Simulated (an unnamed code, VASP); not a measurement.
## Two plane-wave programs on TePdSe

File INCAR:

```
PREC = Accurate
ENCUT = 520
EDIFF = 1E-6
ISMEAR = 0
SIGMA = 0.1
LREAL = False
LASPH = True
NELM = 100
ALGO = Fast
ISIF = 2
LWAVE = False
LCHARG = True
LDIPOL = True
IDIPOL = 3
DIPOL = 0.5 0.5 0.392
GGA = PE
IVDW = 12
LELF = True
LVHAR = True
LVACPOTAV = True
NBANDS = 31
```

Contents of KPOINTS:

```
regular mesh
0
Gamma
  9 9 1
```

Contents of POSCAR:

```
TePdSe
1.0
    3.6840129341      0.0000000000      0.0000000000
   -1.8420064670      3.1904487888      0.0000000000
    0.0000000000      0.0000000000     23.6296283445
Pd Se Te
2 2 2
Direct
    0.0000000000      0.0000000000      0.2601886533
    0.0000000000      0.1666666667      0.5244038115
    0.3333333333      0.6666666667      0.3201410560
    0.3333333333      0.8333333333      0.4644514087
    0.3333333333      0.6666666667      0.1904388818
    0.3333333333      0.8333333333      0.5941535829
```

Input for the unnamed code:

```yaml
crystal:
  lattice:
    - [3.6840129341, 0.0, 0.0]
    - [-1.842006467, 3.1904487888, 0.0]
    - [0.0, 0.0, 23.6296283445]
  atoms:
    - { symbol: Pd, position: [0.0, 0.0, 0.2601886533] }
    - { symbol: Se, position: [0.3333333333, 0.6666666667, 0.320141056] }
    - { symbol: Te, position: [0.3333333333, 0.6666666667, 0.1904388818] }
    - { symbol: Pd, position: [0.0, 0.1666666667, 0.5244038115] }
    - { symbol: Se, position: [0.3333333333, 0.8333333333, 0.4644514087] }
    - { symbol: Te, position: [0.3333333333, 0.8333333333, 0.5941535829] }
basis:
  ecutwfc: 420
kpoints:
  mp_grid: { grid: [9, 9, 1] }
hamiltonian:
  xc: pbe
  dispersion: d3bj
scf:
  occupations: { method: gaussian, width: 0.1 }
output:
  forces: true
  eigenvalues: true
efield:
  axis: 3
  dipole_correction: true
  ramp_width: 0.04
```

Alike in both runs: task single point; functional PBE; dispersion D3(BJ); k mesh 9 × 9 × 1; occupations gaussian, width 0.1 eV; no spin polarisation.

|  | VASP | unnamed code |
| --- | --- | --- |
| version | VASP 6.6.1 | unnamed code |
| potentials or method | VASP PAW PBE potentials, release 64 (Pd, Se, Te) | scalar-relativistic, plane waves, PAW |
| plane-wave cutoff (eV) | 520 | 420 |
| valence electrons in the cell | 44 | 100 |

```csv
,VASP,unnamed code,unnamed code less VASP
gap on the k mesh at the Fermi level (eV),none,none,-
rms of the force components (eV/Å),0.142,0.145,+0.0031
"work function, face that differs most (eV)",4.38,4.38,-0.005
```

A gap of «none» marks a metal or a gap that the smearing closes. With one functional, cell and mesh, what is left measures potentials, basis and numerics. The two sets of potentials don't hold the same shells in valence.

The runs have no spin-orbit coupling, so splittings on Te are missing.

Run times:

- unnamed code: 70 s of wall time on 1 thread of an Intel Xeon Platinum 8259CL (Skylake/Cascade Lake), started by `dft run input.yaml --threads 1 --pin off --max-ram 3072MiB --backend cpu --events-out ev --progress --plain --runs-dir out`.

Each time is that of a single run on a host shared with other jobs, which can slow it. A time includes anything else that the run computed. The unnamed code was a development build.
